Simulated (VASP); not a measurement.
OSZICAR of a VASP run on Ta (bcc):

File OSZICAR:
```
       N       E                     dE             d eps       ncg     rms          rms(c)
DAV:   1     0.448186519495E+02    0.44819E+02   -0.65427E+03  2618   0.117E+03
DAV:   2    -0.119942704303E+02   -0.56813E+02   -0.55864E+02  3302   0.248E+02
DAV:   3    -0.126001742667E+02   -0.60590E+00   -0.58332E+00  2994   0.249E+01
DAV:   4    -0.126045921908E+02   -0.44179E-02   -0.44107E-02  2949   0.155E+00
DAV:   5    -0.126046153383E+02   -0.23147E-04   -0.23146E-04  2889   0.981E-02    0.191E+01
DAV:   6    -0.123201983289E+02    0.28442E+00   -0.25178E-01  2706   0.640E+00    0.999E+00
DAV:   7    -0.122189431944E+02    0.10126E+00   -0.24374E-01  2728   0.602E+00    0.457E-01
DAV:   8    -0.122172500076E+02    0.16932E-02   -0.38253E-03  2854   0.866E-01    0.661E-02
DAV:   9    -0.122172490943E+02    0.91330E-06   -0.34775E-05  2902   0.813E-02    0.302E-02
DAV:  10    -0.122172488974E+02    0.19694E-06   -0.22763E-06  2976   0.210E-02
   1 F= -.79955673E+01 E0= -.79953664E+01  d E =-.799557E+01
```

**Question.** Which electronic solver shows in the log?

**Answer.** It is blocked Davidson (ALGO = Normal, or the opening steps of other solvers). The INCAR had ALGO = Normal.

**Question.** Can the final energy be trusted as converged?

**Answer.** The calculation finished and met its thresholds. It stopped with EDIFF = 1E-6, NELM = 100, NSW = 40 and EDIFFG = -0.02 after 1 ionic step (PBEsol GGA, plane waves, VASP's PBE PAW potentials (set 64)).

The compound is Ta in the bcc structure. It was relaxed first under an external pressure of 45 GPa, and this run keeps that pressure (PSTRESS = 450). F and E0 in the last line therefore include the pV term: they are enthalpies, while the electronic energy is the -12.217 eV of the last DAV line.
